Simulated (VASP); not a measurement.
```xyz
4
Lattice="3.2103 0.0000 0.0000 -1.6051 2.7802 0.0000 0.0000 0.0000 24.9490" Properties=species:S:1:pos:R:3 pbc="T T T"
Mg     1.6051     0.9267     8.6394
Mg     1.6051     0.9267    13.7528
Mg     0.0000     1.8535    11.1961
Mg     0.0000     1.8535    16.3096
```

Computed with PBE GGA, VASP's PBE PAW potentials (set 64) (plane waves; VASP 6.6.1). Settings: PREC = Normal, EDIFF = 1E-5, 400 eV cut-off, 10×10×1 Γ-centred mesh, first-order Methfessel-Paxton smearing of 0.10 eV, potentials Mg.

Task: The ions are relaxed. Give the cell that the relaxation ends in.

Result: 
```xyz
4
Lattice="3.2103 0.0000 0.0000 -1.6051 2.7802 0.0000 0.0000 0.0000 24.9490" Properties=species:S:1:pos:R:3 pbc="T T T"
Mg     1.6051     0.9267     8.4913
Mg     1.6051     0.9267    13.8073
Mg     0.0000     1.8535    11.1416
Mg     0.0000     1.8535    16.4577
```

Task: How much energy does the relaxation gain?

Result: The energy (σ→0) changes by -5.2 meV/atom, in 5 ionic steps.

```tsv
step	E(σ→0) (eV)	max force (eV/Å)	pressure (GPa)	volume (Å³)
1	-5.4085	0.140	-0.36	222.68
2	-5.4107	0.130	-0.38	222.68
3	-5.4164	0.102	-0.43	222.68
4	-5.4243	0.054	-0.54	222.68
5	-5.4293	0.013	-0.78	222.68
```

The cell is a thin slab with vacuum, built from Mg (hcp): (001) face.
